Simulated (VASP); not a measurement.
Computed with PBE GGA, VASP's PBE PAW potentials (set 64) (plane waves; VASP 6.6.1).

A VASP calculation is set up with these files.

### POSCAR
```
Zn32ClSe31
1.0
 11.4825331932   0.0000000000   0.0000000000
  0.0000000000  11.4825331932   0.0000000000
  0.0000000000   0.0000000000  11.4825331932
Zn Se Cl
32 31 1
Cart
  5.7412665966   0.0000000000   0.0000000000
  8.6118998949   2.8706332983   0.0000000000
  8.6118998949   0.0000000000   2.8706332983
  0.0000000000   0.0000000000   0.0000000000
  2.8706332983   2.8706332983   0.0000000000
  5.7412665966   5.7412665966   0.0000000000
  8.6118998949   8.6118998949   0.0000000000
  2.8706332983   0.0000000000   2.8706332983
  5.7166710105   2.8270341198   2.9138880008
  8.6008651805   5.7289917686   2.8859854452
  5.7412665966   0.0000000000   5.7412665966
  8.6392053588   2.8515952583   5.7896884391
  8.6118998949   0.0000000000   8.6118998949
  0.0000000000   5.7412665966   0.0000000000
  2.8706332983   8.6118998949   0.0000000000
  0.0000000000   2.8706332983   2.8706332983
  2.8706332983   5.7412665966   2.8706332983
  5.7412665966   8.6118998949   2.8706332983
  0.0000000000   0.0000000000   5.7412665966
  2.8706332983   2.8706332983   5.7412665966
  5.7358812885   5.7133640409   5.7803186920
  8.6118998949   8.6118998949   5.7412665966
  2.8706332983   0.0000000000   8.6118998949
  5.7412665966   2.8706332983   8.6118998949
  8.6118998949   5.7412665966   8.6118998949
  0.0000000000   8.6118998949   2.8706332983
  0.0000000000   5.7412665966   5.7412665966
  2.8706332983   8.6118998949   5.7412665966
  0.0000000000   2.8706332983   8.6118998949
  2.8706332983   5.7412665966   8.6118998949
  5.7412665966   8.6118998949   8.6118998949
  0.0000000000   8.6118998949   8.6118998949
  7.1765832457   1.4353166492   1.4353166492
 10.0472165441   4.3059499475   1.4353166492
 10.0472165441   1.4353166492   4.3059499475
  1.4353166492   1.4353166492   1.4353166492
  4.3059499475   4.3059499475   1.4353166492
  7.1765832457   7.1765832457   1.4353166492
 10.0472165441  10.0472165441   1.4353166492
  4.3059499475   1.4353166492   4.3059499475
 10.0472165441   7.1765832457   4.3059499475
  7.1765832457   1.4353166492   7.1765832457
 10.0472165441   4.3059499475   7.1765832457
 10.0472165441   1.4353166492  10.0472165441
  1.4353166492   7.1765832457   1.4353166492
  4.3059499475  10.0472165441   1.4353166492
  1.4353166492   4.3059499475   4.3059499475
  4.3059499475   7.1765832457   4.3059499475
  7.1765832457  10.0472165441   4.3059499475
  1.4353166492   1.4353166492   7.1765832457
  4.3059499475   4.3059499475   7.1765832457
  7.1765832457   7.1765832457   7.1765832457
 10.0472165441  10.0472165441   7.1765832457
  4.3059499475   1.4353166492  10.0472165441
  7.1765832457   4.3059499475  10.0472165441
 10.0472165441   7.1765832457  10.0472165441
  1.4353166492  10.0472165441   4.3059499475
  1.4353166492   7.1765832457   7.1765832457
  4.3059499475  10.0472165441   7.1765832457
  1.4353166492   4.3059499475  10.0472165441
  4.3059499475   7.1765832457  10.0472165441
  7.1765832457  10.0472165441  10.0472165441
  1.4353166492  10.0472165441  10.0472165441
  7.1813025669   4.3532694667   4.3461847438
```

### INCAR
```
SYSTEM = Zn32ClSe31
PREC = Normal; ENCUT = 400; LREAL = Auto
LASPH = .TRUE.; ISYM = 0; NELECT = 575.0
EDIFF = 1E-5; NELM = 100; NELMIN = 4
ALGO = Fast; LMAXMIX = 4
ISMEAR = 0; SIGMA = 0.05
GGA = PE
ISPIN = 2; MAGMOM = 64*0.0156; NUPDOWN = 1
IBRION = 2; NSW = 60; ISIF = 2
EDIFFG = -0.03
LWAVE = .FALSE.; LCHARG = .FALSE.; LORBIT = 10
```

### KPOINTS
```
Regular mesh
0
Gamma
 1 1 1
```

POTCAR, in this order: Zn Se Cl (PBE.64 set). Program: vasp_gam.

The run wrote:

**OSZICAR**
```
...
RMM:   4    -0.192614542196E+03    0.10005E-03   -0.89609E-03  1418   0.189E-01    0.209E-01
RMM:   5    -0.192614289968E+03    0.25223E-03   -0.28464E-03  1381   0.949E-02    0.632E-02
RMM:   6    -0.192614349776E+03   -0.59808E-04   -0.75983E-04  1401   0.411E-02    0.420E-02
RMM:   7    -0.192614359920E+03   -0.10145E-04   -0.19875E-04  1180   0.240E-02    0.202E-02
RMM:   8    -0.192614366597E+03   -0.66767E-05   -0.59457E-05  1020   0.117E-02
   2 F= -.19261437E+03 E0= -.19259509E+03  d E =-.156536E+00  mag=     1.0000
       N       E                     dE             d eps       ncg     rms          rms(c)
DAV:   1    -0.192645982987E+03   -0.31623E-01   -0.50131E+01  1464   0.979E+00    0.129E+00
RMM:   2    -0.192676925517E+03   -0.30943E-01   -0.43551E-01  1380   0.116E+00    0.477E-01
RMM:   3    -0.192678997616E+03   -0.20721E-02   -0.54007E-02  1380   0.404E-01    0.316E-01
RMM:   4    -0.192678757990E+03    0.23963E-03   -0.99948E-03  1410   0.208E-01    0.237E-01
RMM:   5    -0.192678416628E+03    0.34136E-03   -0.34697E-03  1380   0.105E-01    0.697E-02
RMM:   6    -0.192678486013E+03   -0.69385E-04   -0.89647E-04  1411   0.459E-02    0.475E-02
RMM:   7    -0.192678497490E+03   -0.11477E-04   -0.23965E-04  1206   0.269E-02    0.222E-02
RMM:   8    -0.192678506400E+03   -0.89103E-05   -0.72877E-05  1076   0.131E-02
   3 F= -.19267851E+03 E0= -.19265922E+03  d E =-.220676E+00  mag=     1.0000
       N       E                     dE             d eps       ncg     rms          rms(c)
DAV:   1    -0.192678895262E+03   -0.39777E-03   -0.56499E-01  1512   0.106E+00    0.137E-01
RMM:   2    -0.192679199630E+03   -0.30437E-03   -0.44104E-03  1380   0.111E-01    0.508E-02
RMM:   3    -0.192679227484E+03   -0.27854E-04   -0.59346E-04  1351   0.411E-02    0.331E-02
RMM:   4    -0.192679223792E+03    0.36922E-05   -0.10327E-04  1152   0.190E-02    0.251E-02
RMM:   5    -0.192679221438E+03    0.23538E-05   -0.42087E-05   996   0.107E-02
   4 F= -.19267922E+03 E0= -.19265994E+03  d E =-.221391E+00  mag=     1.0000
       N       E                     dE             d eps       ncg     rms          rms(c)
DAV:   1    -0.192710491410E+03   -0.31268E-01   -0.12899E+01  1432   0.528E+00    0.627E-01
RMM:   2    -0.192718161441E+03   -0.76700E-02   -0.10077E-01  1380   0.557E-01    0.204E-01
RMM:   3    -0.192719146877E+03   -0.98544E-03   -0.13400E-02  1380   0.205E-01    0.160E-01
RMM:   4    -0.192719152724E+03   -0.58468E-05   -0.22157E-03  1403   0.997E-02    0.110E-01
RMM:   5    -0.192719101567E+03    0.51157E-04   -0.73341E-04  1380   0.511E-02    0.292E-02
RMM:   6    -0.192719112863E+03   -0.11296E-04   -0.15136E-04  1261   0.210E-02    0.227E-02
RMM:   7    -0.192719115018E+03   -0.21547E-05   -0.58559E-05  1039   0.138E-02
   5 F= -.19271912E+03 E0= -.19269984E+03  d E =-.398936E-01  mag=     1.0000
       N       E                     dE             d eps       ncg     rms          rms(c)
DAV:   1    -0.192728308313E+03   -0.91954E-02   -0.30127E+01  1448   0.814E+00    0.938E-01
RMM:   2    -0.192746921047E+03   -0.18613E-01   -0.24164E-01  1380   0.886E-01    0.303E-01
RMM:   3    -0.192749234860E+03   -0.23138E-02   -0.31508E-02  1380   0.323E-01    0.244E-01
RMM:   4    -0.192749296177E+03   -0.61317E-04   -0.52695E-03  1407   0.157E-01    0.177E-01
RMM:   5    -0.192749147330E+03    0.14885E-03   -0.18110E-03  1380   0.787E-02    0.422E-02
RMM:   6    -0.192749169781E+03   -0.22451E-04   -0.35045E-04  1403   0.323E-02    0.335E-02
RMM:   7    -0.192749171954E+03   -0.21728E-05   -0.13445E-04  1181   0.201E-02    0.142E-02
RMM:   8    -0.192749175194E+03   -0.32403E-05   -0.32965E-05   948   0.102E-02
   6 F= -.19274918E+03 E0= -.19272991E+03  d E =-.699538E-01  mag=     1.0000
       N       E                     dE             d eps       ncg     rms          rms(c)
DAV:   1    -0.192749082265E+03    0.89689E-04   -0.14810E+00  1512   0.181E+00    0.206E-01
RMM:   2    -0.192749943052E+03   -0.86079E-03   -0.11235E-02  1380   0.185E-01    0.664E-02
RMM:   3    -0.192750057648E+03   -0.11460E-03   -0.15386E-03  1380   0.698E-02    0.524E-02
RMM:   4    -0.192750059906E+03   -0.22581E-05   -0.25926E-04  1376   0.334E-02    0.382E-02
RMM:   5    -0.192750053020E+03    0.68861E-05   -0.87875E-05  1109   0.172E-02
   7 F= -.19275005E+03 E0= -.19273079E+03  d E =-.708316E-01  mag=     1.0000
       N       E                     dE             d eps       ncg     rms          rms(c)
DAV:   1    -0.192753853157E+03   -0.37933E-02   -0.60149E+00  1416   0.401E+00    0.476E-01
RMM:   2    -0.192759150226E+03   -0.52971E-02   -0.63298E-02  1380   0.455E-01    0.151E-01
RMM:   3    -0.192759787094E+03   -0.63687E-03   -0.84457E-03  1386   0.175E-01    0.118E-01
RMM:   4    -0.192759812404E+03   -0.25310E-04   -0.14064E-03  1408   0.834E-02    0.911E-02
RMM:   5    -0.192759767610E+03    0.44793E-04   -0.41808E-04  1380   0.409E-02    0.221E-02
RMM:   6    -0.192759774827E+03   -0.72164E-05   -0.90401E-05  1181   0.164E-02
   8 F= -.19275977E+03 E0= -.19274049E+03  d E =-.972181E-02  mag=     1.0000
       N       E                     dE             d eps       ncg     rms          rms(c)
DAV:   1    -0.192759711736E+03    0.55875E-04   -0.66985E-01  1512   0.134E+00    0.160E-01
RMM:   2    -0.192760342923E+03   -0.63119E-03   -0.74106E-03  1380   0.160E-01    0.523E-02
RMM:   3    -0.192760416967E+03   -0.74044E-04   -0.97845E-04  1386   0.599E-02    0.419E-02
RMM:   4    -0.192760420453E+03   -0.34863E-05   -0.16407E-04  1399   0.286E-02    0.335E-02
RMM:   5    -0.192760415201E+03    0.52514E-05   -0.54008E-05  1069   0.141E-02
   9 F= -.19276042E+03 E0= -.19274113E+03  d E =-.103622E-01  mag=     1.0000
       N       E                     dE             d eps       ncg     rms          rms(c)
DAV:   1    -0.192762266848E+03   -0.18464E-02   -0.15863E+00  1448   0.220E+00    0.161E-01
RMM:   2    -0.192762959861E+03   -0.69301E-03   -0.84757E-03  1380   0.183E-01    0.614E-02
RMM:   3    -0.192763056084E+03   -0.96223E-04   -0.12668E-03  1386   0.685E-02    0.433E-02
RMM:   4    -0.192763058358E+03   -0.22741E-05   -0.20378E-04  1396   0.326E-02    0.326E-02
RMM:   5    -0.192763052722E+03    0.56364E-05   -0.65493E-05  1167   0.160E-02
  10 F= -.19276305E+03 E0= -.19274377E+03  d E =-.263752E-02  mag=     1.0000
       N       E                     dE             d eps       ncg     rms          rms(c)
DAV:   1    -0.192763258102E+03   -0.19974E-03   -0.18329E-01  1528   0.748E-01    0.593E-02
RMM:   2    -0.192763339697E+03   -0.81595E-04   -0.10292E-03  1380   0.633E-02    0.233E-02
RMM:   3    -0.192763353025E+03   -0.13328E-04   -0.16241E-04  1377   0.242E-02    0.149E-02
RMM:   4    -0.192763354007E+03   -0.98223E-06   -0.27763E-05   881   0.120E-02
  11 F= -.19276335E+03 E0= -.19274407E+03  d E =-.293881E-02  mag=     1.0000
       N       E                     dE             d eps       ncg     rms          rms(c)
DAV:   1    -0.192763379140E+03   -0.26115E-04   -0.24404E-02  1519   0.274E-01    0.209E-02
RMM:   2    -0.192763389626E+03   -0.10486E-04   -0.13566E-04  1373   0.251E-02    0.972E-03
RMM:   3    -0.192763391191E+03   -0.15648E-05   -0.21608E-05   839   0.902E-03    0.683E-03
RMM:   4    -0.192763391323E+03   -0.13269E-06   -0.45464E-06   771   0.573E-03
  12 F= -.19276339E+03 E0= -.19274411E+03  d E =-.297612E-02  mag=     1.0000
       N       E                     dE             d eps       ncg     rms          rms(c)
DAV:   1    -0.192763783739E+03   -0.39255E-03   -0.51911E-01  1416   0.122E+00    0.123E-01
RMM:   2    -0.192764161480E+03   -0.37774E-03   -0.44943E-03  1380   0.121E-01    0.411E-02
RMM:   3    -0.192764210474E+03   -0.48994E-04   -0.62068E-04  1381   0.465E-02    0.340E-02
RMM:   4    -0.192764212175E+03   -0.17008E-05   -0.10073E-04  1237   0.217E-02    0.276E-02
RMM:   5    -0.192764208543E+03    0.36312E-05   -0.35711E-05   994   0.114E-02
  13 F= -.19276421E+03 E0= -.19274493E+03  d E =-.817220E-03  mag=     1.0000
```

File OUTCAR:
```
------------------------ aborting loop because EDIFF is reached ----------------------------------------
  FORCE on cell =-STRESS in cart. coord.  units (eV):
  Direction    XX          YY          ZZ          XY          YZ          ZX
  --------------------------------------------------------------------------------------
  Total      -14.4927764    -14.4966263    -14.4615714      0.0469776     -0.0105422     -0.0085611
  in kB      -15.3373047    -15.3413790    -15.3042814      0.0497151     -0.0111566     -0.0090600
  external PRESSURE =     -15.3276550 kB  Pullay stress =       0.0000000 kB
  volume of cell :     1513.96
      direct lattice vectors                 reciprocal lattice vectors
    11.482533193  0.000000000  0.000000000     0.087088797  0.000000000  0.000000000
     0.000000000 11.482533193  0.000000000     0.000000000  0.087088797  0.000000000
     0.000000000  0.000000000 11.482533193     0.000000000  0.000000000  0.087088797
  FREE ENERGIE OF THE ION-ELECTRON SYSTEM (eV)
  ---------------------------------------------------
  free  energy   TOTEN  =      -192.7642085434 eV

  energy  without entropy=     -192.7256447312  energy(sigma->0) =     -192.74492664

 total charge

# of ion       s       p       d       tot
------------------------------------------
    1        0.514   0.415   9.780  10.709
    2        0.515   0.419   9.781  10.714
    3        0.515   0.419   9.781  10.714
    4        0.514   0.416   9.781  10.710
    5        0.514   0.415   9.780  10.710
    6        0.515   0.419   9.781  10.714
    7        0.514   0.415   9.780  10.709
    8        0.514   0.415   9.780  10.709
    9        0.521   0.383   9.784  10.688
   10        0.521   0.383   9.784  10.688
   11        0.515   0.418   9.781  10.714
   12        0.521   0.383   9.784  10.688
   13        0.514   0.415   9.780  10.709
   14        0.514   0.415   9.780  10.709
   15        0.514   0.416   9.781  10.710
   16        0.515   0.419   9.781  10.714
   17        0.515   0.419   9.781  10.714
   18        0.515   0.419   9.781  10.714
   19        0.514   0.415   9.780  10.709
   20        0.515   0.418   9.781  10.714
   21        0.520   0.383   9.784  10.688
   22        0.515   0.418   9.781  10.714
   23        0.514   0.416   9.780  10.710
   24        0.515   0.418   9.781  10.714
   25        0.515   0.418   9.781  10.714
   26        0.514   0.415   9.780  10.710
   27        0.515   0.418   9.781  10.714
   28        0.514   0.415   9.780  10.709
   29        0.514   0.415   9.780  10.709
   30        0.514   0.415   9.780  10.709
   31        0.514   0.415   9.780  10.709
   32        0.514   0.416   9.781  10.710
   33        1.432   2.410   0.027   3.869
   34        1.432   2.410   0.026   3.869
   35        1.432   2.410   0.026   3.869
   36        1.432   2.409   0.026   3.867
   37        1.432   2.410   0.027   3.869
   38        1.432   2.410   0.026   3.869
   39        1.432   2.409   0.026   3.867
   40        1.432   2.410   0.026   3.869
   41        1.432   2.410   0.027   3.869
   42        1.432   2.410   0.027   3.869
   43        1.432   2.410   0.027   3.869
   44        1.432   2.409   0.026   3.867
   45        1.432   2.409   0.026   3.867
   46        1.432   2.409   0.026   3.867
   47        1.432   2.411   0.027   3.869
   48        1.432   2.410   0.026   3.869
   49        1.432   2.411   0.027   3.869
   50        1.432   2.409   0.026   3.867
   51        1.432   2.410   0.026   3.869
   52        1.432   2.410   0.026   3.869
   53        1.432   2.409   0.026   3.867
   54        1.432   2.409   0.026   3.867
   55        1.432   2.411   0.027   3.869
   56        1.432   2.409   0.026   3.867
   57        1.432   2.408   0.026   3.866
   58        1.432   2.409   0.026   3.867
   59        1.432   2.409   0.026   3.867
   60        1.432   2.408   0.026   3.866
   61        1.432   2.409   0.026   3.867
   62        1.432   2.408   0.026   3.866
   63        1.432   2.409   0.026   3.866
   64        1.597   3.489   0.000   5.086
--------------------------------------------------
tot         62.463  91.386 313.810 467.659

 magnetization (x)

# of ion       s       p       d       tot
------------------------------------------
    1       -0.001   0.000   0.003   0.003
    2       -0.001   0.001   0.004   0.004
    3       -0.001   0.001   0.004   0.004
    4       -0.001   0.000   0.004   0.003
    5       -0.001   0.000   0.003   0.003
    6       -0.001   0.001   0.004   0.004
    7       -0.001   0.000   0.003   0.003
    8       -0.001   0.000   0.003   0.003
    9       -0.000   0.001   0.002   0.002
   10       -0.000   0.001   0.002   0.002
   11       -0.001   0.001   0.004   0.004
   12       -0.000   0.001   0.002   0.002
   13       -0.001   0.000   0.003   0.003
   14       -0.001   0.000   0.003   0.003
   15       -0.001   0.000   0.004   0.003
   16       -0.001   0.001   0.004   0.004
   17       -0.001   0.001   0.004   0.004
...
```
(Selected blocks of OUTCAR.)

File CONTCAR:
```
Zn32ClSe31
   1.00000000000000
    11.4825331932000001    0.0000000000000000    0.0000000000000000
     0.0000000000000000   11.4825331932000001    0.0000000000000000
     0.0000000000000000    0.0000000000000000   11.4825331932000001
  Zn              Se              Cl
    32    31     1
Direct
     0.4997576247134898    0.9995818889776719    0.9999257809100236
     0.7499427396293514    0.2499871855745558    0.9989412587274011
     0.7499759461880093    0.9986981668733426    0.2501904355780902
     0.0000979141128968    0.9997997296867297    0.0000364243692303
     0.2496984304401231    0.2497121929580693    0.9999381130938184
     0.4999751988795778    0.4998302364725336    0.9989974858468789
     0.7502064908335877    0.7503036173912437    0.9998689652291638
     0.2494635255440362    0.9994038300608070    0.2498453548368639
     0.4909543328238775    0.2408342045965311    0.2414592910666979
     0.7588498505545203    0.5088869702604536    0.2413902794630229
     0.5000244802897089    0.9986293091048203    0.5001931937516353
     0.7594007223422121    0.2406172256893341    0.5097508857672521
     0.7502260978485183    0.9993967048702731    0.7507207336393156
     0.0003064763943597    0.5001805744721043    0.9999249028770382
     0.2498392542601054    0.7500491435552509    0.0000631105225015
     0.0012143338439834    0.2499569746771363    0.2501872556770767
     0.2487733566062563    0.4999392428218669    0.2502171133251862
     0.4999592596105101    0.7511262505027690    0.2502362555673364
     0.0004513383857267    0.9994187295994480    0.5003674792580031
     0.2486900049019801    0.2499575021969472    0.5002070190336657
     0.4909839053239365    0.5089619895680885    0.5094003884828249
     0.7499841987794510    0.7512050995018437    0.5001729338763496
     0.2498627081859175    0.9997970311821590    0.7503172906591703
     0.4999802417572833    0.2499247892724638    0.7514852213181880
     0.7499928925850488    0.4999732747367541    0.7514736077730682
     0.0004279969154558    0.7503221188455604    0.2498883221832574
     0.0012454975542459    0.4999531388145404    0.5001437167630594
     0.2495824483522573    0.7503405638404061    0.5004119067073729
     0.0005728875185274    0.2496733448214596    0.7508370976585238
     0.2494422447622311    0.5002351701316917    0.7507199784279022
     0.4997128862133241    0.7504315745737389    0.7507868302093135
     0.0001040916276476    0.7500869436952643    0.7502901962053371
     0.6260919450766081    0.1250005576541233    0.1252337173692349
     0.8749177680933484    0.3738406077547314    0.1252127951325445
     0.8750595195012486    0.1248860340568219    0.3740586152794269
     0.1250066405067384    0.1249684769503288    0.1251318173243529
     0.3750462837446626    0.3760215532245619    0.1252834841192945
     0.6238423756347056    0.6249103058326410    0.1251877233667342
     0.8749848937734162    0.8749015223027985    0.1251561137065174
     0.3748136433217292    0.1247694115230308    0.3763043157233738
     0.8750112912155122    0.6249840834243466    0.3762474296784495
     0.6239021317048498    0.1247612489894100    0.6253612459117298
     0.8752494499387656    0.3760774593862360    0.6254231148765913
     0.8749536028572351    0.1249598929657115    0.8751805123973001
     0.1249719759638284    0.6249166960802558    0.1251682177882269
     0.3750050342735733    0.8749431909434011    0.1251596273191412
     0.1249842956047583    0.3749582286092613    0.3751358222784414
     0.3749737828224390    0.6249218784811683    0.3741405893782327
     0.6249950703211933    0.8749341889672525    0.3751251688728804
     0.1248957218909339    0.1249221310005104    0.6251767489545719
     0.3747987917098213    0.3738570866311807    0.6253676376561754
     0.6260808376758016    0.6251061843571017    0.6253314777198437
     0.8749981376899736    0.8749972314324913    0.6251469275798485
     0.3749939112687821    0.1249373110755387    0.8752764920397073
     0.6249861818131913    0.3749670141950072    0.8751709396922200
     0.8750040607346007    0.6249741802831871    0.8752605568423307
     0.1249603207851596    0.8748462822821110    0.3751269596339136
     0.1250273408885209    0.6249809052747928    0.6251415407769332
     0.3749958717797912    0.8748561283006117    0.6251871799999527
     0.1250203831734436    0.3749773390598933    0.8754045992899515
     0.3749911484231284    0.6249045914360631    0.8752075952655024
     0.6249719799258798    0.8749462409614462    0.8753407604148353
     0.1249850273455229    0.8749407412042652    0.8751491670862652
     0.6249982027626805    0.3749835760338618    0.3760382777209026
```

The cell is charged, with a uniform compensating background. The supercell is sampled at Γ alone, which is coarse: total energies, pressure and levels can be off, energies of defects by several tenths of an eV.

The cell is a supercell with a defect, built from ZnSe (zinc blende): Cl_Se, charge +2. Cl on Se is a single donor, so the second electron is taken from the host's valence band: the hole is spread over the Se atoms of the whole cell and isn't bound in a level of the defect. The energy has no correction for the charge's periodic images, and the pressure of such a charged cell isn't that of a real crystal.
